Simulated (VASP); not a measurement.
All values below come from PBE GGA, VASP's PBE PAW potentials (set 64) (plane waves; VASP).

The input files of a VASP run:

### INCAR
```
SYSTEM = CdSe
PREC = Accurate; ENCUT = 480; LREAL = .False.
LASPH = .True.
EDIFF = 1E-7; NELM = 100; ALGO = Normal
LMAXMIX = 4
ISMEAR = 0; SIGMA = 0.05
GGA = PE
IBRION = 2; NSW = 40; ISIF = 3
EDIFFG = -0.01; PSTRESS = 300
LWAVE = .False.; LCHARG = .False.
```

POSCAR:
```
CdSe
1
   -0.0000000000     2.7912205275     2.7912205275
    2.7912205275     0.0000000000     2.7912205275
    2.7912205275     2.7912205275    -0.0000000000
Cd Se
1 1
Direct
  0.0000000000   1.0000000000   0.0000000000
  0.2500000000   0.2500000000   0.2500000000
```

### KPOINTS
```
Automatic mesh
0
Gamma
8 8 8
0 0 0
```

POTCAR, in this order: Cd Se (PBE.64 set). Program: vasp_std.

The resulting files:

**OSZICAR**
```
       N       E                     dE             d eps       ncg     rms          rms(c)
DAV:   1     0.107344477545E+03    0.10734E+03   -0.90112E+03   786   0.121E+03
DAV:   2    -0.930893346834E+00   -0.10828E+03   -0.10429E+03   874   0.292E+02
DAV:   3    -0.474252778781E+01   -0.38116E+01   -0.38046E+01   899   0.574E+01
DAV:   4    -0.475737712464E+01   -0.14849E-01   -0.14847E-01   834   0.361E+00
DAV:   5    -0.475745360996E+01   -0.76485E-04   -0.76485E-04   889   0.233E-01    0.119E+01
DAV:   6    -0.440012158023E+01    0.35733E+00   -0.63345E-01  1079   0.133E+01    0.838E+00
DAV:   7    -0.436849088772E+01    0.31631E-01   -0.26225E-01   809   0.432E+00    0.257E+00
DAV:   8    -0.436754901989E+01    0.94187E-03   -0.30850E-02   824   0.288E+00    0.358E-01
DAV:   9    -0.436742214426E+01    0.12688E-03   -0.34306E-03   829   0.918E-01    0.127E-01
DAV:  10    -0.436747824324E+01   -0.56099E-04   -0.24426E-04   814   0.261E-01    0.517E-02
DAV:  11    -0.436750246325E+01   -0.24220E-04   -0.46575E-05   789   0.593E-02    0.135E-02
DAV:  12    -0.436750355272E+01   -0.10895E-05   -0.24623E-06   909   0.194E-02    0.749E-03
DAV:  13    -0.436750365898E+01   -0.10626E-06   -0.63882E-07   774   0.108E-02    0.219E-03
DAV:  14    -0.436750367144E+01   -0.12457E-07   -0.78268E-08   597   0.290E-03
   1 F= 0.37762217E+01 E0= 0.37762217E+01  d E =0.377622E+01
```

### OUTCAR
```
------------------------ aborting loop because EDIFF is reached ----------------------------------------
  FORCE on cell =-STRESS in cart. coord.  units (eV):
  Direction    XX          YY          ZZ          XY          YZ          ZX
  --------------------------------------------------------------------------------------
  Total        8.1463684      8.1463684      8.1463684     -0.0000000      0.0000000     -0.0000000
  in kB      300.0973641    300.0973641    300.0973641     -0.0000000      0.0000000     -0.0000000
  external PRESSURE =       0.0973641 kB  Pullay stress =     300.0000000 kB
  volume of cell :       43.49
      direct lattice vectors                 reciprocal lattice vectors
     0.000000000  2.791220528  2.791220528    -0.179133105  0.179133105  0.179133105
     2.791220528  0.000000000  2.791220528     0.179133105 -0.179133105  0.179133105
     2.791220528  2.791220528  0.000000000     0.179133105  0.179133105 -0.179133105
  FREE ENERGIE OF THE ION-ELECTRON SYSTEM (eV)
  ---------------------------------------------------
  free  energy   TOTEN  =        -4.3675036714 eV

  energy  without entropy=       -4.3675036714  energy(sigma->0) =       -4.36750367
  enthalpy is  TOTEN    =         3.7762216907 eV   P V=        8.1437253621

 reached required accuracy - stopping structural energy minimisation
```
(Selected blocks of OUTCAR.)

The compound is CdSe in the zinc blende structure, whereas wurtzite is the usual form at ambient pressure. It was relaxed first under an external pressure of 30 GPa. Real CdSe turns to denser, rocksalt-type structures well below this pressure, so the cell is a hypothetical one, kept in zinc blende by its symmetry.
